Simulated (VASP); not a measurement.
# The low-index faces of Al, part 2 of 4

Aim: compare the low-index faces of Al at one level of theory.

VASP 6.6.1; PBEsol; plane waves and PAW (Al).

So far. Step 3 (The bulk reference, job self-consistent run, k-mesh …): The run ends at a pressure of -0.08 GPa.

## Step 4: Relaxing the slab, 7 atoms, face Al(111)

System of this step: Al(111). The cell holds 7 atoms: 7 Al. Its edges and angles: a = 2.839 Å, b = 2.839 Å, c = 28.909 Å, α = 90.0°, β = 90.0°, γ = 60.0°. It derives from Al. 7 layers of fcc Al, cut at this functional's lattice. Vacuum lies along c.

All atoms relax at the fixed cell.

The input, INCAR:

```
SYSTEM = Al
PREC = Normal
ENCUT = 320
EDIFF = 1E-05
NELM = 120
ISMEAR = 1
SIGMA = 0.15
LREAL = .FALSE.
ALGO = Fast
GGA = PS
NBANDS = 17
LORBIT = 11
LWAVE = .FALSE.
LCHARG = .FALSE.
KPAR = 4
IBRION = 2
NSW = 40
ISIF = 2
EDIFFG = -0.03
POTIM = 0.4
MAXMIX = 40
```

The input, POSCAR:

```
Al
1.0
    2.8392331813      0.0000000000      0.0000000000
    1.4196165907      2.4588480623      0.0000000000
    0.0000000000      0.0000000000     28.9093451102
Al
7
Direct
    0.0000000000      0.0000000000      0.2594316800
    0.3333333300      0.3333333300      0.3396211200
    0.6666666700      0.6666666700      0.4198105600
    0.0000000000      0.0000000000      0.5000000000
    0.3333333300      0.3333333300      0.5801894400
    0.6666666700      0.6666666700      0.6603788800
    0.0000000000      0.0000000000      0.7405683200
```

The input, KPOINTS:

```
Automatic mesh
0
Gamma
12 12 1
0 0 0
```

Potentials, in the order of the species: Al (PBE family, release 64).

Command:

```sh
mpirun -np 4 vasp_std
```

What it wrote:

```text
[banner, memory and clock lines left out]
running    4 mpi-ranks, on    1 nodes
 distrk:  each k-point on    1 cores,    4 groups
 distr:  one band on    1 cores,    1 groups

 POSCAR found type information on POSCAR Al
 POSCAR found :  1 types and       7 ions
 [... a notice as in an earlier step ...]

 LDA part: xc-table for (Slater+PW92), standard interpolation
 POSCAR, INCAR and KPOINTS ok, starting setup
 FFT: planning ... GRIDC
 FFT: planning ... GRID_SOFT
 FFT: planning ... GRID
 WAVECAR not read
 entering main loop
       N       E                     dE             d eps       ncg     rms          rms(c)
DAV:   1     0.292287563506E+02    0.29229E+02   -0.53898E+03   654   0.614E+02
DAV:   2    -0.257427912467E+02   -0.54972E+02   -0.52525E+02   853   0.116E+02
DAV:   3    -0.285658890159E+02   -0.28231E+01   -0.27026E+01   950   0.245E+01
DAV:   4    -0.286567253944E+02   -0.90836E-01   -0.89644E-01  1048   0.496E+00
DAV:   5    -0.286581783043E+02   -0.14529E-02   -0.14524E-02  1043   0.660E-01    0.413E+00
RMM:   6    -0.291746047584E+02   -0.51643E+00   -0.51981E+00   681   0.371E+00    0.338E+00
RMM:   7    -0.279562168412E+02    0.12184E+01   -0.10418E+00   696   0.204E+00    0.193E+00
RMM:   8    -0.278072393119E+02    0.14898E+00   -0.17126E-01   682   0.151E+00    0.520E-01
RMM:   9    -0.277965562919E+02    0.10683E-01   -0.40006E-02   722   0.756E-01    0.244E-01
RMM:  10    -0.277966725842E+02   -0.11629E-03   -0.96159E-03   694   0.425E-01    0.863E-02
RMM:  11    -0.277962362351E+02    0.43635E-03   -0.31063E-03   711   0.241E-01    0.738E-02
RMM:  12    -0.277966426302E+02   -0.40640E-03   -0.13969E-03   720   0.153E-01    0.271E-02
RMM:  13    -0.277968597816E+02   -0.21715E-03   -0.35561E-04   685   0.854E-02    0.151E-02
RMM:  14    -0.277970396550E+02   -0.17987E-03   -0.23143E-04   600   0.565E-02    0.132E-02
RMM:  15    -0.277971695650E+02   -0.12991E-03   -0.46881E-05   537   0.345E-02    0.772E-03
RMM:  16    -0.277972314087E+02   -0.61844E-04   -0.32616E-05   502   0.235E-02    0.621E-03
RMM:  17    -0.277973198473E+02   -0.88439E-04   -0.17675E-05   464   0.183E-02    0.469E-03
RMM:  18    -0.277973600912E+02   -0.40244E-04   -0.42579E-06   426   0.114E-02    0.367E-03
RMM:  19    -0.277974176107E+02   -0.57519E-04   -0.67196E-06   409   0.101E-02    0.136E-03
RMM:  20    -0.277974250986E+02   -0.74879E-05   -0.10467E-06   340   0.681E-03
   1 F= -.27797425E+02 E0= -.27799750E+02  d E =-.277974E+02
 curvature:   0.00 expect dE= 0.000E+00 dE for cont linesearch  0.000E+00
 trial: gam= 0.00000 g(F)=  0.221E-02 g(S)=  0.000E+00 ort = 0.000E+00 (trialstep = 0.100E+01)
 search vector abs. value=  0.221E-02
 bond charge predicted
       N       E                     dE             d eps       ncg     rms          rms(c)
DAV:   1    -0.277992993189E+02   -0.18817E-02   -0.17672E-02   871   0.674E-01    0.448E-02
RMM:   2    -0.277992243492E+02    0.74970E-04   -0.10980E-03   673   0.181E-01    0.117E-02
RMM:   3    -0.277992307190E+02   -0.63698E-05   -0.14352E-04   678   0.676E-02    0.104E-02
RMM:   4    -0.277992255722E+02    0.51468E-05   -0.33774E-05   508   0.360E-02
   2 F= -.27799226E+02 E0= -.27801679E+02  d E =-.180047E-02
 trial-energy change:   -0.001800  1 .order   -0.001802   -0.002205   -0.001399
 step:   2.7360(harm=  2.7360)  dis= 0.01333  next Energy=   -27.800442 (dE=-0.302E-02)
 bond charge predicted
       N       E                     dE             d eps       ncg     rms          rms(c)
DAV:   1    -0.278005704461E+02   -0.13397E-02   -0.52425E-02   729   0.117E+00    0.740E-02
RMM:   2    -0.278003726726E+02    0.19777E-03   -0.28083E-03   679   0.313E-01    0.228E-02
RMM:   3    -0.278004011214E+02   -0.28449E-04   -0.31291E-04   752   0.110E-01    0.531E-03
RMM:   4    -0.278004164861E+02   -0.15365E-04   -0.79383E-05   601   0.519E-02    0.790E-03
RMM:   5    -0.278004191860E+02   -0.26999E-05   -0.10990E-05   428   0.245E-02
   3 F= -.27800419E+02 E0= -.27802996E+02  d E =-.299409E-02
 curvature:  -1.37 expect dE=-0.155E-05 dE for cont linesearch -0.952E-06
 trial: gam= 0.00000 g(F)=  0.114E-05 g(S)=  0.000E+00 ort =-0.392E-04 (trialstep = 0.135E+01)
 search vector abs. value=  0.114E-05
 reached required accuracy - stopping structural energy minimisation
```

It took 9.4 s on 4 MPI ranks of Intel Xeon Platinum 8259CL at 2.50GHz (Skylake/Cascade Lake), shared host; peak memory 0.63 GiB.

Parts of OUTCAR (step 4):

```text
  LATTYP: Found a hexagonal cell.
 ALAT       =     2.8392331813
 C/A-ratio  =    10.1820961026

 Subroutine GETGRP returns: Found 12 space group operations
 (whereof 12 operations were pure point group operations)

The static configuration has the point symmetry D_3d.

 Found     19 irreducible k-points:

   k-points           NKPTS =     19   k-points in BZ     NKDIM =     19   number of bands    NBANDS=     17

   dimension x,y,z NGX =    12 NGY =   12 NGZ =  128
   dimension x,y,z NGXF=    24 NGYF=   24 NGZF=  256

   ENCUT  =  320.0 eV  23.52 Ry    4.85 a.u.   4.14  4.14 42.17*2*pi/ulx,y,z

   NELECT =      21.0000    total number of electrons

 E-fermi :   2.7672

 k-point     1 :       0.0000    0.0000    0.0000
  band No.  band energies     occupation
    ...
      6      -4.0658      2.00000
      7      -2.5390      2.00000
      8      -1.0635      2.00000
      9       0.7905      2.00000
     10       2.6571      1.94257
     11       4.4523     -0.00000
     12       5.9649      0.00000
     13       6.6338      0.00000
     14       7.6943      0.00000
     15       7.7411      0.00000
    ...

 k-point     2 :       0.0833   -0.0000    0.0000
  band No.  band energies     occupation
    ...
      6      -3.9000      2.00000
      7      -2.3731      2.00000
      8      -0.9048      2.00000
      9       0.9492      2.00000
     10       2.8131      0.50807
     11       4.6060     -0.00000
     12       6.1208      0.00000
     13       6.8003      0.00000
     14       7.8486      0.00000
     15       7.8997      0.00000
    ...

  Total       -1.1328579     -1.1328579     -0.0731839     -0.0000000      0.0000000     -0.0000000
  in kB       -8.9932155     -8.9932155     -0.5809715     -0.0000000      0.0000000     -0.0000000
  external PRESSURE =      -6.1891342 kB  Pullay stress =       0.0000000 kB

  energy-cutoff  :      320.00
  volume of cell :      201.82
      direct lattice vectors                 reciprocal lattice vectors
     2.839233181  0.000000000  0.000000000     0.352207774 -0.203347253  0.000000000
     1.419616591  2.458848062  0.000000000     0.000000000  0.406694507  0.000000000
     0.000000000  0.000000000 28.909345110     0.000000000  0.000000000  0.034590891

 POSITION                                       TOTAL-FORCE (eV/Angst)
 -----------------------------------------------------------------------------------
      0.00000      0.00000      7.49283        -0.000000      0.000000     -0.000981
      1.41962      0.81962      9.83155         0.000000      0.000000     -0.002985
      2.83923      1.63923     12.12699         0.000000      0.000000      0.002202
      0.00000      0.00000     14.45467        -0.000000      0.000000     -0.000000
      1.41962      0.81962     16.78236         0.000000      0.000000     -0.002202
      2.83923      1.63923     19.07779        -0.000000     -0.000000      0.002985
      0.00000      0.00000     21.41652         0.000000      0.000000      0.000981
 -----------------------------------------------------------------------------------
    total drift:                                0.000000      0.000000      0.000000

  FREE ENERGIE OF THE ION-ELECTRON SYSTEM (eV)
  ---------------------------------------------------
  free  energy   TOTEN  =       -27.8004191860 eV

  energy  without entropy=      -27.8081488557  energy(sigma->0) =      -27.80299574

 total charge
# of ion       s       p       d       tot
------------------------------------------
    1        0.450   0.316   0.000   0.766
    2        0.429   0.353   0.000   0.782
    3        0.431   0.350   0.000   0.781
    4        0.433   0.347   0.000   0.780
    5        0.431   0.350   0.000   0.781
    6        0.429   0.353   0.000   0.782
    7        0.450   0.316   0.000   0.766
--------------------------------------------------
tot          3.054   2.384   0.000   5.438

[... 1 part as in an earlier step ...]

[... 7 further parts left out ...]
```

CONTCAR:

```
Al
   1.00000000000000
     2.8392331813000000    0.0000000000000000    0.0000000000000000
     1.4196165907000000    2.4588480623000000    0.0000000000000000
     0.0000000000000000    0.0000000000000000   28.9093451102000003
  Al
     7
Direct
     0.0000000000000000    0.0000000000000000    0.2591836495413450
     0.3333333300000021    0.3333333300000021    0.3400821373156936
     0.6666666699999979    0.6666666699999979    0.4194833399137405
     0.0000000000000000    0.0000000000000000    0.5000000000000000
     0.3333333300000021    0.3333333300000021    0.5805166600862596
     0.6666666699999979    0.6666666699999979    0.6599178626843064
     0.0000000000000000    0.0000000000000000    0.7408163504586550
```

The run keeps the 12 symmetry operations of its start, so it cannot find a distortion of lower symmetry.

Step by step:

```
step  energy less that of the first step (eV)  largest force (eV/Å)
   1                                   0.0000                0.1262
   2                                  -0.0018                0.0799
   3                                  -0.0030                0.0030
```

The atoms that moved most (Å):

```
atom     dx     dy      dz  length
 Al6  0.000  0.000  -0.013   0.013
 Al2  0.000  0.000   0.013   0.013
 Al5  0.000  0.000   0.009   0.009
 Al3  0.000  0.000  -0.009   0.009
 Al7  0.000  0.000   0.007   0.007
 Al1  0.000  0.000  -0.007   0.007
```

The relaxed structure:

```xyz
7
Lattice="2.8392 0.0000 0.0000 1.4196 2.4588 0.0000 0.0000 0.0000 28.9093" Properties=species:S:1:pos:R:3
Al    0.0000    0.0000    7.4928
Al    1.4196    0.8196    9.8316
Al    2.8392    1.6392   12.1270
Al    0.0000    0.0000   14.4547
Al    1.4196    0.8196   16.7824
Al    2.8392    1.6392   19.0778
Al    0.0000    0.0000   21.4165
```

This step gave:

```
electronic cycles       : 29
electrons               : 21
free energy (TOTEN)     : -27.80 eV
energy at zero smearing : -27.80 eV
Fermi energy            : 2.767 eV
```

The run ended after 3 ionic steps, 0.003 eV below its first step, once the forces on the free atoms met EDIFFG = -0.03.

## Step 5: Potential and states of the slab, 7 atoms, face Al(111)

A static run writes the electrostatic potential without exchange and correlation (LVHAR), which is flat in the vacuum and gives the level to count from. The dipole correction cancels the field that unlike faces would set up across the vacuum.

The input, INCAR:

```
SYSTEM = Al
PREC = Normal
ENCUT = 320
EDIFF = 1E-06
NELM = 120
ISMEAR = 1
SIGMA = 0.15
LREAL = .FALSE.
ALGO = Fast
GGA = PS
NBANDS = 17
LORBIT = 11
LWAVE = .FALSE.
LCHARG = .TRUE.
KPAR = 4
IDIPOL = 3
LDIPOL = .TRUE.
DIPOL = 0.5 0.5 0.5
LVHAR = .TRUE.
LVACPOTAV = .TRUE.
NEDOS = 1500
```

The input, POSCAR:

```
Al
1.0
    2.8392331813      0.0000000000      0.0000000000
    1.4196165907      2.4588480623      0.0000000000
    0.0000000000      0.0000000000     28.9093451102
Al
7
Direct
    0.0000000000      0.0000000000      0.2591836495
    0.3333333300      0.3333333300      0.3400821373
    0.6666666700      0.6666666700      0.4194833399
    0.0000000000      0.0000000000      0.5000000000
    0.3333333300      0.3333333300      0.5805166601
    0.6666666700      0.6666666700      0.6599178627
    0.0000000000      0.0000000000      0.7408163505
```

KPOINTS is that of step 4.

Command:

```sh
mpirun -np 4 vasp_std
```

What it wrote:

```text
[... set-up lines as in an earlier step ...]
 entering main loop
       N       E                     dE             d eps       ncg     rms          rms(c)
DAV:   1     0.291886309716E+02    0.29189E+02   -0.53885E+03   654   0.614E+02
DAV:   2    -0.256756292461E+02   -0.54864E+02   -0.52391E+02   845   0.116E+02
DAV:   3    -0.285714003096E+02   -0.28958E+01   -0.27763E+01   960   0.246E+01
DAV:   4    -0.286634146691E+02   -0.92014E-01   -0.90860E-01  1010   0.498E+00
DAV:   5    -0.286653559742E+02   -0.19413E-02   -0.19405E-02  1075   0.722E-01    0.412E+00
RMM:   6    -0.292182578762E+02   -0.55290E+00   -0.53846E+00   822   0.375E+00    0.340E+00
RMM:   7    -0.279552422496E+02    0.12630E+01   -0.12107E+00   786   0.223E+00    0.192E+00
RMM:   8    -0.278110126794E+02    0.14423E+00   -0.18748E-01   767   0.155E+00    0.514E-01
RMM:   9    -0.277995438964E+02    0.11469E-01   -0.47290E-02   860   0.805E-01    0.249E-01
RMM:  10    -0.278000673933E+02   -0.52350E-03   -0.10874E-02   803   0.446E-01    0.784E-02
RMM:  11    -0.277992093466E+02    0.85805E-03   -0.36981E-03   851   0.254E-01    0.879E-02
RMM:  12    -0.277996496591E+02   -0.44031E-03   -0.17988E-03   859   0.167E-01    0.411E-02
RMM:  13    -0.277997744438E+02   -0.12478E-03   -0.38235E-04   900   0.936E-02    0.170E-02
RMM:  14    -0.277999986283E+02   -0.22418E-03   -0.28269E-04   816   0.623E-02    0.123E-02
RMM:  15    -0.278001456306E+02   -0.14700E-03   -0.11404E-04   814   0.395E-02    0.103E-02
RMM:  16    -0.278002106920E+02   -0.65061E-04   -0.46406E-05   761   0.269E-02    0.606E-03
RMM:  17    -0.278002890160E+02   -0.78324E-04   -0.17040E-05   771   0.174E-02    0.476E-03
RMM:  18    -0.278003596754E+02   -0.70659E-04   -0.74073E-06   697   0.114E-02    0.266E-03
RMM:  19    -0.278004108985E+02   -0.51223E-04   -0.60767E-06   665   0.859E-03    0.186E-03
RMM:  20    -0.278004209002E+02   -0.10002E-04   -0.12577E-06   601   0.520E-03    0.125E-03
RMM:  21    -0.278004242157E+02   -0.33155E-05   -0.42110E-07   509   0.347E-03    0.128E-03
RMM:  22    -0.278004247843E+02   -0.56859E-06   -0.12709E-07   418   0.252E-03
 -----------------------------------------------------------------------------
|                                                                             |
|           W    W    AA    RRRRR   N    N  II  N    N   GGGG   !!!           |
|           W    W   A  A   R    R  NN   N  II  NN   N  G    G  !!!           |
|           W    W  A    A  R    R  N N  N  II  N N  N  G       !!!           |
|           W WW W  AAAAAA  RRRRR   N  N N  II  N  N N  G  GGG   !            |
|           WW  WW  A    A  R   R   N   NN  II  N   NN  G    G                |
|           W    W  A    A  R    R  N    N  II  N    N   GGGG   !!!           |
|                                                                             |
|     Did not find any points to average over, which means that no vacuum     |
|     field-free region was found. Please increase the size of  your cell     |
|     in the dimension of the dipole correction to obtain accurate            |
|     workfunction values.                                                    |
|                                                                             |
 -----------------------------------------------------------------------------

   1 F= -.27800425E+02 E0= -.27803002E+02  d E =0.773103E-02
```

It took 7.8 s on 4 MPI ranks; peak memory 0.59 GiB; 29 s of CPU time.

OUTCAR, selected parts (step 5):

```text
   NELECT =      21.0000    total number of electrons

 dipolmoment           0.000000      0.000000      0.000000 electrons x Angstroem

 E-fermi :   2.7671

 k-point     1 :       0.0000    0.0000    0.0000
  band No.  band energies     occupation
    ...
      6      -4.0660      2.00000
      7      -2.5391      2.00000
      8      -1.0637      2.00000
      9       0.7903      2.00000
     10       2.6569      1.94258
     11       4.4518     -0.00000
     12       5.9608      0.00000
     13       6.6233      0.00000
     14       7.6659      0.00000
     15       7.7632      0.00000
    ...

  Total       -1.1327790     -1.1327790     -0.0723181     -0.0000000      0.0000000     -0.0000000
  in kB       -8.9925896     -8.9925896     -0.5740991     -0.0000000      0.0000000     -0.0000000
  external PRESSURE =      -6.1864261 kB  Pullay stress =       0.0000000 kB

 POSITION                                       TOTAL-FORCE (eV/Angst)
 -----------------------------------------------------------------------------------
      0.00000      0.00000      7.49283         0.000000     -0.000000     -0.001277
      1.41962      0.81962      9.83155        -0.000000     -0.000000     -0.002439
      2.83923      1.63923     12.12699        -0.000000     -0.000000      0.001776
      0.00000      0.00000     14.45467         0.000000      0.000000     -0.000000
      1.41962      0.81962     16.78236         0.000000      0.000000     -0.001776
      2.83923      1.63923     19.07779         0.000000      0.000000      0.002439
      0.00000      0.00000     21.41652        -0.000000      0.000000      0.001277
 -----------------------------------------------------------------------------------
    total drift:                                0.000000      0.000000     -0.000000

  FREE ENERGIE OF THE ION-ELECTRON SYSTEM (eV)
  ---------------------------------------------------
  free  energy   TOTEN  =       -27.8004247843 eV

  energy  without entropy=      -27.8081558104  energy(sigma->0) =      -27.80300179

 vacuum level on the upper side and lower side of the slab         6.892         6.892

[... 8 parts as in an earlier step ...]

[... 9 further parts left out ...]
```

Numbers from this step:

- electronic cycles: 22
- dipole moment: 0, 0, 0 e·Å
- vacuum levels: 6.892, 6.892 eV
- work functions of the upper and lower face: 4.125, 4.125 eV

The planar average of the electrostatic potential oscillates, so the rows of the table below give means over windows of 2.26 Å about each position, cut where the curve ends. Its maxima inside the range that stand out by 2 % of the span (Å: eV): 8.7: -0.419, 11.0: -0.606, 13.3: -0.493, 15.6: -0.493, 18.0: -0.606, 20.2: -0.419. Its minima: 7.5: -18.1, 9.8: -18.3, 12.1: -18.1, 14.5: -18.2, 16.8: -18.1, 19.1: -18.3, 21.5: -18.1.

Zero at the Fermi level. The planar average of the electrostatic potential by height; means over each step:

height (Å), planar average of the electrostatic potential (eV) and a bar from the least value:
```
     1.13        4.1 ##############################
     3.39        4.1 ##############################
     5.65        2.6 ##########################
     7.91       -8.1 
    10.17       -8.2 
    12.43       -8.2 
    14.69       -8.2 
    16.95       -8.3 
    19.21       -8.2 
    21.47       -8.1 
    23.73        3.6 #############################
    25.99        4.1 ##############################
    28.25        4.1 ##############################
```

Density of states in the PAW spheres, an atom over height of the layer and energy from the Fermi level.

Ten even steps from '0' (0.043 states/eV) to '9' (0.138 states/eV), each cell a mean:
```
7424247
7556557
6543456
9898989
3332333
6344436
5426245
6665666
3662663
6477746
6533356
4436344
1220221
7786877
2124212
2301032
4343434
2331332
2213122
3121213
0211120
2125212
```
Columns: height of the layer (Å) from 7.5 to 21.4; rows upwards: energy from the Fermi level (eV) from -7.9 to 0.5.

Valence density in the ca plane at fractional y = 0.000, with atoms of Al within 0.2 Å of it. It is the smooth field of the valence electrons, not physical close to the nuclei.

Ten even steps from '0' (0.00 e/Å³) to '9' (0.22 e/Å³), each cell a mean:
```
66668999984248999987656889999523653100000000
87789998898789989998778999889877752100000000
98899998889998889999889999888999742100000000
99999998779998789999999999877899742100000000
99999998789998789999999999878899742100000000
87789998899899889998878999888999852100000000
76678998996468989987667899899745753100000000
65567889983038998886556788999401553100000000
```
Columns run along c (16.0 Å, from fractional 0.36 to 0.91 of the cell), rows up along a (2.8 Å). Atoms in or near the plane, at fractional coordinates: Al at (0.50, 0.00), Al at (0.74, 0.00).

The map of layer states is cut here 0.5 eV above the Fermi level, so it leaves out the states above that.

The vacuum level lies 4.12 eV above the Fermi level at the upper face; both faces agree, as the slab has next to no dipole.

The program found no field-free point at its default tolerance, but its printed level agrees with the flat part of the planar average.

On this mesh the fine structure of the density of states is sampling noise, and high empty states may be cut by the number of bands.

(Continued in part 3 of 4.)

[Lines on the potential files, build, host, timing and source positions are cut from VASP's logs without a mark.]

[Logs are printed without paths, hosts, clocks, repeated set-up lines and the standing remarks that a program may print on its own settings, such as how far it seeks lower states.]

[Hosts, paths, dates, database ids (printed as entryN), source tags and the programs' standing remarks are cut or masked in the printed files.]

[Runs that stopped without an error message from VASP are left out.]

[In band tables of VASP the shares of atoms and orbitals are scaled to a sum of 1 inside the atoms' spheres.]
